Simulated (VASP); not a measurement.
A convergence study with VASP on ZrO2 (space group no. 225 when undisturbed): a few settings are varied, all else stays as given below, so the limit is that of these other settings. One atom is moved off its site, so that forces are finite.

```
CELL_PARAMETERS angstrom
      0.00000     2.55773     2.55773
      2.55773     0.00000     2.55773
      2.55773     2.55773     0.00000
ATOMIC_POSITIONS crystal
  Zr 0.00977 0.00977 0.99023
  O  0.25000 0.25000 0.25000
  O  0.75000 0.75000 0.75000
```

Calculation: PBE GGA, VASP's PBE PAW potentials (set 64) (plane waves; VASP). The last row used: 400 eV cut-off, 14×14×14 Γ-centred mesh shifted by (0.5, 0.5, 0.5), Fermi-Dirac smearing of 0.010 eV, potentials Zr_sv O.

Gaps are read on the run's mesh, which can miss a band edge.

```csv
setting,E (eV/atom),pressure (GPa),largest force (eV/Å),gap on the mesh (eV),irreducible k-points
2×2×2 mesh,-9.5548,-5.97,0.257,5.117,3
3×3×3 mesh,-9.5350,-5.33,0.221,4.325,10
4×4×4 mesh,-9.5334,-5.34,0.217,3.934,20
5×5×5 mesh,?,?,0.217,?,39
6×6×6 mesh,-9.5331,-5.35,0.217,3.607,63
7×7×7 mesh,-9.5328,-5.38,0.216,3.531,100
8×8×8 mesh,-9.5330,-5.37,0.217,3.481,144
9×9×9 mesh,-9.5328,-5.39,0.217,3.446,205
10×10×10 mesh,-9.5328,-5.39,0.217,3.419,275
11×11×11 mesh,-9.5329,-5.38,0.217,3.400,366
12×12×12 mesh,-9.5330,-5.36,0.217,3.386,468
13×13×13 mesh,-9.5328,-5.39,0.217,?,595
14×14×14 mesh,-9.5328,-5.38,0.217,3.365,735
```

Q: What belongs in the gaps?

A: 
- 5×5×5 mesh, E (eV/atom): -9.5326
- 5×5×5 mesh, pressure (GPa): -5.41
- 5×5×5 mesh, gap on the mesh (eV): 3.727
- 13×13×13 mesh, gap on the mesh (eV): 3.374

Left out are rungs that failed or repeat a setting and relaxations that didn't move; long series are thinned to 24 rows.

The structure is a typed ZrO2 crystal (space group no. 225). The cell was not relaxed at this level, it is distorted from the ideal structure.
